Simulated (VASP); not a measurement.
Input:

```
CELL_PARAMETERS angstrom
      0.00000     3.14413     3.14413
      3.14413     0.00000     3.14413
      3.14413     3.14413     0.00000
ATOMIC_POSITIONS crystal
  Sr 0.00000 0.00000 0.00000
  Te 0.50000 0.50000 0.50000
```

Computed with PBE GGA, VASP's PBE PAW potentials (set 64) (plane waves; VASP). Numerical set-up: 500 eV cut-off, 7×7×7 Γ-centred mesh, Gaussian smearing of 0.050 eV, potentials Sr_sv Te.

Energy and stress use the plane-wave basis of the starting cell.

Q: The ions, cell shape and volume at an external pressure of 20.0 GPa are relaxed. What does this cell relax into?

A: 
```
CELL_PARAMETERS angstrom
      0.00000     3.02488     3.02488
      3.02488     0.00000     3.02488
      3.02488     3.02488     0.00000
ATOMIC_POSITIONS crystal
  Sr 0.00000 0.00000 0.00000
  Te 0.50000 0.50000 0.50000
```
Space group Fm-3m (225), at a tolerance of 0.03 Å.

Q: How do energy and volume change from the first to the last step?

A: The energy (σ→0) changes by +308.1 meV/atom and the volume by -11.0 %, in 4 ionic steps.

The compound is SrTe in the rock salt structure. This run relaxes it under an external pressure of 20 GPa. Symmetry was kept, so distortions that lower it aren't found. Real SrTe takes the CsCl structure at this pressure, so the rock salt cell here is metastable.
